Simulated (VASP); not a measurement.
A 1×1 slab of Au (fcc) (111) against its thickness and the width of the vacuum, ions relaxed. Level of theory: PBE GGA, VASP's PBE PAW potentials (set 64) (plane waves; VASP 6.6.1).

Slab and bulk use different k-meshes, so the surface energy is good to a few per cent at best.

| slab and vacuum | surface energy (J/m²) | work function (eV) |
|---|---|---|
| 6 layers, 4 Å | (withheld) | (withheld) |
| 6 layers, 6 Å | 0.69 | 5.09 |
| 6 layers, 8 Å | 0.69 | 5.20 |
| 6 layers, 10 Å | 0.69 | 5.22 |
| 2 layers, 15 Å | 0.72 | 5.48 |
| 3 layers, 15 Å | 0.68 | 5.23 |
| 4 layers, 15 Å | 0.72 | 5.35 |
| 5 layers, 15 Å | 0.68 | 5.06 |
| 6 layers, 15 Å | 0.68 | 5.22 |
| 7 layers, 15 Å | 0.69 | 5.22 |
| 9 layers, 15 Å | 0.67 | 5.15 |
| 11 layers, 15 Å | 0.65 | 5.15 |
| 13 layers, 15 Å | (withheld) | (withheld) |
| 6 layers, 20 Å | 0.68 | 5.22 |
| 6 layers, 30 Å | 0.68 | 5.22 |

Task: Fill in the missing entries.

Result: 
- 6 layers, 4 Å, surface energy (J/m²): 0.57
- 6 layers, 4 Å, work function (eV): 3.55
- 13 layers, 15 Å, surface energy (J/m²): 0.67
- 13 layers, 15 Å, work function (eV): 5.11

The values at 4 Å are artefacts of the narrow gap, not properties of the surface: the potential reaches no true vacuum level there, and the relaxed layers spread apart towards the slab's periodic images.

Runs of the series that failed, ran out of time, didn't relax or are held back are left out.

The cell is a thin slab with vacuum, built from Au (fcc).
